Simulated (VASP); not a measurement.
VASP runs on RbBr (space group Fm-3m) share one base input (PBE GGA, plane waves, VASP's PBE PAW potentials (set 64)) and change the settings named in each case.

### INCAR
```
ALGO = Normal
EDIFF = 1E-6
ENCUT = 300
GGA = PE
ISIF = 2
ISMEAR = -1
LASPH = .TRUE.
LCHARG = .FALSE.
LMAXMIX = 4
LREAL = .FALSE.
LWAVE = .FALSE.
NELM = 100
PREC = Accurate
SIGMA = 0.05
SYSTEM = RbBr
```

### POSCAR
```
RbBr
1
    0.0000000000     3.4231180000     3.4231180000
    3.4231180000     0.0000000000     3.4231180000
    3.4231180000     3.4231180000     0.0000000000
Rb Br
1 1
Direct
  0.0000000000   0.0000000000   0.0000000000
  0.5000000000   0.5000000000   0.5000000000
```

### KPOINTS
```
K-points
0
gamma
 7 7 7
```

POTCAR, in this order: Rb_sv Br (PBE.64 set). Program: vasp_std.

| change | E(σ→0) (eV/atom) | pressure (GPa) |
|---|---|---|
| base run | -3.0478 | 1.04 |
| GGA = PS | ___ | ___ |
| GGA_COMPAT = .FALSE., LNONCOLLINEAR = .TRUE., LSORBIT = .TRUE., MAGMOM = 0.0 0.0 0.0 0.0 0.0 0.0, program vasp_ncl | -3.0734 | 1.04 |
| KPOINTS 1×1×1 Γ-centred mesh | ___ | ___ |

Problem. Some entries are withheld; supply them.

Solution. 
- GGA = PS, E(σ→0) (eV/atom): -3.1779
- GGA = PS, pressure (GPa): -0.01
- KPOINTS 1×1×1 Γ-centred mesh, E(σ→0) (eV/atom): -1.6612
- KPOINTS 1×1×1 Γ-centred mesh, pressure (GPa): 10.87

Energies of different potentials or functionals have different zeros.

The structure comes from a computed database's RbBr entry; how it stands against other phases isn't given here. The cell was not relaxed at this level, its lattice was scaled by up to 2.5 %.
